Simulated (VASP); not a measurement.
# LaSc3C (Pm-3m) in VASP: single point with PBE

Aim: the single point of LaSc3C with PBE.

All numbers are computed with VASP 6.6.1; they aren't measurements. Logs are shortened: lines on timing, memory, paths and dates and some standing lists are left out, and cuts for length are marked.

**1. Starting point**

Symmetry: Pm-3m, No. 221, cubic system. Conventional cell: a = 4.744 Å, b = 4.744 Å, c = 4.744 Å, α = 90.00°, β = 90.00°, γ = 90.00°. Around La (site symmetry m-3m) lie 12 Sc at 3.35 Å. Sc (site symmetry 4/mmm) is surrounded by 2 C at 2.37 Å. Around C (site symmetry m-3m) lie 6 Sc at 2.37 Å.

The cell comes from a database or a generator and needn't be the stable form of this composition.

**2. Single point, PBE**

INCAR reads:

```
SYSTEM = LaSc3C
ALGO = Normal
EDIFF = 1E-6
ENCUT = 520
GGA = PE
ISIF = 2
ISMEAR = -1
LASPH = .TRUE.
LCHARG = .FALSE.
LREAL = .FALSE.
LWAVE = .FALSE.
NBANDS = 32
NELM = 100
PREC = Accurate
SIGMA = 0.03
```

KPOINTS reads:

```
k-points
0
G
  8 8 8
  0 0 0
```

POSCAR reads:

```
LaSc3C
1.0
    4.7437355990      0.0000000000      0.0000000000
    0.0000000000      4.7437355990      0.0000000000
    0.0000000000      0.0000000000      4.7437355990
La Sc C
1 3 1
Direct
    0.0000000000      0.0000000000      0.0000000000
    0.5000000000      0.5000000000      0.0000000000
    0.5000000000      0.0000000000      0.5000000000
    0.0000000000      0.5000000000      0.5000000000
    0.5000000000      0.5000000000      0.5000000000
```

Potentials or basis: VASP PAW PBE potentials, release 64 (La, Sc_sv, C).

Launch:

```bash
cat potpaw_PBE.64/La/POTCAR potpaw_PBE.64/Sc_sv/POTCAR potpaw_PBE.64/C/POTCAR > POTCAR
mpirun -np 1 vasp_std > vasp.out
```

OUTCAR:

```text
SYSTEM = LaSc3C
   EDIFF = 1E-6
   ENCUT = 520
   GGA = PE
   ISIF = 2
   ISMEAR = -1
   LASPH = .TRUE.
   LREAL = .FALSE.
   NELM = 100
   PREC = Accurate

 ion  position               nearest neighbor table
   1  0.000  0.000  0.000-   2 3.35   3 3.35   4 3.35   3 3.35   4 3.35   2 3.35   4 3.35   4 3.35
                             2 3.35   3 3.35   3 3.35   2 3.35
   2  0.500  0.500  0.000-   5 2.37   5 2.37   4 3.35   1 3.35   3 3.35   4 3.35   3 3.35   1 3.35
                             3 3.35   3 3.35   1 3.35   4 3.35   4 3.35   1 3.35
   3  0.500  0.000  0.500-   5 2.37   5 2.37   4 3.35   1 3.35   1 3.35   2 3.35   2 3.35   4 3.35
                             2 3.35   2 3.35   1 3.35   4 3.35   1 3.35   4 3.35
   4  0.000  0.500  0.500-   5 2.37   5 2.37   3 3.35   1 3.35   1 3.35   2 3.35   1 3.35   3 3.35
                             1 3.35   2 3.35   3 3.35   2 3.35   2 3.35   3 3.35
   5  0.500  0.500  0.500-   2 2.37   3 2.37   4 2.37   2 2.37   3 2.37   4 2.37

  LATTYP: Found a simple cubic cell.
 ALAT       =     4.7437355990

  Lattice vectors:

 A1 = (   4.7437355990,   0.0000000000,   0.0000000000)
 A2 = (   0.0000000000,   4.7437355990,   0.0000000000)
 A3 = (   0.0000000000,   0.0000000000,   4.7437355990)

Analysis of symmetry for initial positions (statically):
=====================================================================
 Subroutine PRICEL returns:
 Original cell was already a primitive cell.

 Routine SETGRP: Setting up the symmetry group for a
 simple cubic supercell.

 Subroutine GETGRP returns: Found 48 space group operations
 (whereof 48 operations were pure point group operations)
 out of a pool of 48 trial point group operations.

The static configuration has the point symmetry O_h .

Analysis of symmetry for dynamics (positions and initial velocities):
=====================================================================
 Subroutine PRICEL returns:
 Original cell was already a primitive cell.

 Routine SETGRP: Setting up the symmetry group for a
 simple cubic supercell.

 Subroutine GETGRP returns: Found 48 space group operations
 (whereof 48 operations were pure point group operations)
 out of a pool of 48 trial point group operations.

The dynamic configuration has the point symmetry O_h .

 Subroutine INISYM returns: Found 48 space group operations
 (whereof 48 operations are pure point group operations),
 and found     1 'primitive' translations

----------------------------------------------------------------------------------------

                                     Primitive cell

  volume of cell :     106.7484

  direct lattice vectors                    reciprocal lattice vectors
     4.743735599  0.000000000  0.000000000     0.210804329  0.000000000  0.000000000
     0.000000000  4.743735599  0.000000000     0.000000000  0.210804329  0.000000000
     0.000000000  0.000000000  4.743735599     0.000000000  0.000000000  0.210804329

  length of vectors
     4.743735599  4.743735599  4.743735599     0.210804329  0.210804329  0.210804329

  position of ions in fractional coordinates (direct lattice)
     0.000000000  0.000000000  0.000000000
     0.500000000  0.500000000  0.000000000
     0.500000000  0.000000000  0.500000000
     0.000000000  0.500000000  0.500000000
     0.500000000  0.500000000  0.500000000

  ion indices of the primitive-cell ions
   primitive index   ion index
                 1           1
                 2           2
                 3           3
                 4           4
                 5           5

----------------------------------------------------------------------------------------

 KPOINTS: k-points

Automatic generation of k-mesh.
 Grid dimensions read from file:
 generate k-points for:    8    8    8

 Generating k-lattice:

  Cartesian coordinates                     Fractional coordinates (reciprocal lattice)
     0.026350541  0.000000000  0.000000000     0.125000000  0.000000000  0.000000000
     0.000000000  0.026350541  0.000000000     0.000000000  0.125000000  0.000000000
     0.000000000  0.000000000  0.026350541     0.000000000  0.000000000  0.125000000

  Length of vectors
     0.026350541  0.026350541  0.026350541

  Shift w.r.t. Gamma in fractional coordinates (k-lattice)
     0.000000000  0.000000000  0.000000000

 Subroutine IBZKPT returns following result:
 ===========================================

 Found     35 irreducible k-points:

 Following reciprocal coordinates:
            Coordinates               Weight
  0.000000  0.000000  0.000000      1.000000
  0.125000  0.000000  0.000000      6.000000
  0.250000  0.000000  0.000000      6.000000
  0.375000  0.000000  0.000000      6.000000
  0.500000  0.000000  0.000000      3.000000
  0.125000  0.125000  0.000000     12.000000
[... 16 lines left out ...]
  0.375000  0.375000  0.125000     24.000000
  0.500000  0.375000  0.125000     24.000000
 [... further k-points ...]
   k-points           NKPTS =     35   k-points in BZ     NKDIM =     35   number of bands    NBANDS=     32
   number of dos      NEDOS =    301   number of ions     NIONS =      5
   total plane-waves  NPLWV =  46656
   dimension x,y,z NGX =    36 NGY =   36 NGZ =   36
   dimension x,y,z NGXF=    72 NGYF=   72 NGZF=   72
   ions per type =               1   3   1
   NGX,Y,Z   is equivalent  to a cutoff of  12.62, 12.62, 12.62 a.u.
   NGXF,Y,Z  is equivalent  to a cutoff of  25.23, 25.23, 25.23 a.u.
 SYSTEM =  LaSc3C
   PREC   = accura    normal or accurate (medium, high low for compatibility)
   ISTART =      0    job   : 0-new  1-cont  2-samecut
   ICHARG =      2    charge: 1-file 2-atom 10-const
   ISPIN  =      1    spin polarized calculation?
   LNONCOLLINEAR =      F non collinear calculations
   LSORBIT =      F    spin-orbit coupling
   LASPH  =      T    aspherical Exc in radial PAW
   ENCUT  =  520.0 eV  38.22 Ry    6.18 a.u.   8.82  8.82  8.82*2*pi/ulx,y,z
   NELM   =    100;   NELMIN=  2; NELMDL= -5     # of ELM steps
   EDIFF  = 0.1E-05   stopping-criterion for ELM
   LREAL  =      F    real-space projection
   EDIFFG = 0.1E-04   stopping-criterion for IOM
   NSW    =      0    number of steps for IOM
   IBRION =     -1    ionic relax: 0-MD 1-quasi-New 2-CG
   NFREE  =      0    steps in history (QN), initial steepest desc. (CG)
   ISIF   =      2    stress and relaxation
   ISYM   =      2    0-nonsym 1-usesym 2-fastsym
   POTIM  = 0.5000    time-step for ionic-motion
   TEBEG  =    0.0;   TEEND  =   0.0 temperature during run
   PSTRESS=    0.0 pullay stress
   NELECT =      48.0000    total number of electrons
   NUPDOWN=      -1.0000    fix difference up-down
   EMIN   =  10.00;   EMAX   =-10.00  energy-range for DOS
   EFERMI =   0.00;   METHOD = LEGACY
   ISMEAR =    -1;   SIGMA  =   0.03  broadening in eV -4-tet -1-fermi 0-gaus
   EFERMI_NEDOS =   21; number of points for ismear=-14 and -15
   IALGO  =     38    algorithm
   IMIX   =      4    mixing-type and parameters
     AMIX     =   0.40;   BMIX     =  1.00
     AMIX_MAG =   1.60;   BMIX_MAG =  1.00
  volume/ion in A,a.u.               =      21.35       144.07
  Fermi-wavevector in a.u.,A,eV,Ry     =   1.254204  2.370101 21.402333  1.573027
  Thomas-Fermi vector in A             =   2.388020
   LORBIT       =      0    0 simple, 1 ext, 2 COOP (PROOUT), +10 PAW based schemes
   GGA     = PE    functional components
   LHFCALC =     F    Hartree Fock is set to
   AEXX    =    0.0000 exact exchange contribution
   IVDW    =     0    specifies the selected vdW correction
   LEPSILON=     F    determine dielectric tensor
   LRPA    =     F    only Hartree local field effects (RPA)
 non-spin polarized calculation
  energy-cutoff  :      520.00
  volume of cell :      106.75
 maximum number of plane-waves:      2897
 NGX is ok and might be reduce to    36
   NGX = 17   NGY = 17   NGZ = 17

 number of electron      48.0000007 magnetization

 Free energy of the ion-electron system (eV)
  ---------------------------------------------------
  ext. energy  EPLUGINS =         0.00000000
  ---------------------------------------------------
  free energy    TOTEN  =       -33.10509621 eV

  energy without entropy =      -33.07670862  energy(sigma->0) =      -33.09090242

 E-fermi :   5.9022     XC(G=0): -10.3378

 val. band max:        5.9000154305   @ k =   0.5000   0.2500   0.0000
 cond. band min:       5.9022002480   @ k =   0.5000   0.5000   0.0000
 fundamental gap:      0.0021848175
 Fermi energy:         5.9021559333

 k-point     1 :       0.0000    0.0000    0.0000
  band No.  band energies     occupation
      1     -43.3886      2.00000
      2     -43.3434      2.00000
      3     -43.3434      2.00000
      4     -26.4009      2.00000
      5     -22.1641      2.00000
      6     -22.1641      2.00000
[... 24 lines left out ...]
     31       8.1520      0.00000
     32       8.1542      0.00000

 k-point     2 :       0.1250    0.0000    0.0000
  band No.  band energies     occupation
      1     -43.3871      2.00000
      2     -43.3449      2.00000
      3     -43.3434      2.00000
      4     -26.4013      2.00000
      5     -22.1602      2.00000
      6     -22.1602      2.00000
[... 24 lines left out ...]
     31       8.1414      0.00000
     32       8.1731      0.00000
[... 733 lines left out ...]
     31       7.6157      0.00000
     32       7.8913      0.00000

 k-point    24 :       0.5000    0.3750    0.1250
  band No.  band energies     occupation
      1     -43.3636      2.00000
      2     -43.3583      2.00000
      3     -43.3529      2.00000
      4     -26.3996      2.00000
      5     -22.1848      2.00000
      6     -22.1451      2.00000
[... 24 lines left out ...]
     31       7.6170      0.00000
     32       7.8316      0.00000

 [... further k-points ...]

------------------------ aborting loop because EDIFF is reached ----------------------------------------

  FORCE on cell =-STRESS in cart. coord.  units (eV):
  Direction    XX          YY          ZZ          XY          YZ          ZX
  --------------------------------------------------------------------------------------
  -------------------------------------------------------------------------------------
  Total        0.1407216      0.1407216      0.1407216     -0.0000000     -0.0000000      0.0000000
  in kB        2.1120773      2.1120773      2.1120773     -0.0000000     -0.0000000      0.0000000
  external PRESSURE =       2.1120773 kB  Pullay stress =       0.0000000 kB

 VOLUME and BASIS-vectors are now :
 -----------------------------------------------------------------------------
  energy-cutoff  :      520.00
  volume of cell :      106.75
      direct lattice vectors                 reciprocal lattice vectors
     4.743735599  0.000000000  0.000000000     0.210804329  0.000000000  0.000000000
     0.000000000  4.743735599  0.000000000     0.000000000  0.210804329  0.000000000
     0.000000000  0.000000000  4.743735599     0.000000000  0.000000000  0.210804329

 POSITION                                       TOTAL-FORCE (eV/Angst)
 -----------------------------------------------------------------------------------
      0.00000      0.00000      0.00000         0.000000      0.000000      0.000000
      2.37187      2.37187      0.00000         0.000000      0.000000      0.000000
      2.37187      0.00000      2.37187         0.000000      0.000000      0.000000
      0.00000      2.37187      2.37187         0.000000      0.000000      0.000000
      2.37187      2.37187      2.37187         0.000000      0.000000      0.000000
 -----------------------------------------------------------------------------------
    total drift:                                0.000000      0.000000      0.000000

  FREE ENERGIE OF THE ION-ELECTRON SYSTEM (eV)
  ---------------------------------------------------
  free  energy   TOTEN  =       -33.1050962120 eV

  energy  without entropy=      -33.0767086211  energy(sigma->0) =      -33.09090242
```

It took 1.7 min on 1 thread of Intel Xeon Platinum 8488C (Sapphire Rapids), shared host; peak memory 0.29 GiB.

Results:

```yaml
Free_energy: -33.1051 eV
Pressure: 0.2 GPa
Band_gap_on_the_k_mesh: none (metal or under the smearing width)
```

Levels at points of the mesh, in eV from the Fermi level:
```
           k point  band 20  band 21  band 22  band 23  band 24  band 25  band 26  band 27  band 28  band 29
(0.00, 0.00, 0.00)    -2.10    -1.14    -1.14    -1.14    -0.89    -0.89    -0.89     1.57     1.57     1.57
(0.50, 0.00, 0.00)    -1.91    -1.26    -1.20    -0.99     0.02     0.16     0.62     0.62     1.10     1.46
(0.50, 0.50, 0.00)    -2.07    -1.11    -0.74     0.00     0.00     0.18     0.18     0.59     0.96     0.96
(0.50, 0.50, 0.50)    -3.75    -0.68    -0.33    -0.33    -0.33     1.31     1.31     1.31     1.39     1.39
```

The run has no spin-orbit coupling, so splittings on La are missing.
